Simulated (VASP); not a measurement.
Computed with PBEsol GGA, VASP's PBE PAW potentials (set 64) (plane waves; VASP 6.6.1).

The input files of a VASP run:

POSCAR:
```
Mg2Sn
1
   -0.0000000000     3.0894612531     3.0894612531
    3.0894612531     0.0000000000     3.0894612531
    3.0894612531     3.0894612531    -0.0000000000
Mg Sn
2 1
Direct
  0.2500000000   0.2500000000   0.2500000000
  0.7500000000   0.7500000000   0.7500000000
  0.0000000000   0.0000000000   0.0000000000
```

### INCAR
```
! general
SYSTEM =Mg2Sn
PREC   =Accurate
ENCUT  =500
LREAL  =.FALSE.
LASPH  =.TRUE.

! electronic loop
EDIFF  =1E-6
NELM   =100
ALGO   =Normal
LMAXMIX=4

! smearing
ISMEAR =1
SIGMA  =0.1

! functional
GGA    =PS

! ions
IBRION =2
NSW    =40
ISIF   =3
EDIFFG =-0.02
PSTRESS=200

! output
LWAVE  =.FALSE.
LCHARG =.FALSE.
```

### KPOINTS
```
Automatic
0
gamma
9 9 9
```

POTCAR, in this order: Mg Sn_d (PBE.64 set). Program: vasp_std.

Unless said otherwise, spin-orbit coupling is left out, though it shifts the bands of the heavy elements here.

What does the run give for the energy per atom (σ→0, without the PV term) and band gap (on the k-mesh)?

```yaml
energy per atom (σ→0): -2.487 eV/atom
band gap (on the k-mesh): none (metal, semimetal or under 0.01 eV)
```

OSZICAR:
```
...
DAV:   5    -0.780349094563E+01   -0.61657E-02   -0.61656E-02  1287   0.255E+00    0.412E+00
DAV:   6    -0.755310361608E+01    0.25039E+00   -0.17963E-01  1070   0.232E+00    0.235E+00
DAV:   7    -0.746045667895E+01    0.92647E-01   -0.20929E-01  1045   0.380E+00    0.370E-01
DAV:   8    -0.746022193193E+01    0.23475E-03   -0.10502E-02  1105   0.114E+00    0.153E-01
DAV:   9    -0.746016980880E+01    0.52123E-04   -0.57073E-04  1153   0.251E-01    0.365E-02
DAV:  10    -0.746014507714E+01    0.24732E-04   -0.73770E-05  1025   0.996E-02    0.946E-03
DAV:  11    -0.746014501598E+01    0.61159E-07   -0.33602E-06  1163   0.206E-02
   1 F= -.98113583E-01 E0= -.98158834E-01  d E =-.981136E-01
```

The compound is Mg2Sn in the antifluorite structure. It was relaxed first under an external pressure of 20 GPa. F and E0 in the last line of the OSZICAR include the PV term of that pressure, which the energy per atom leaves out.
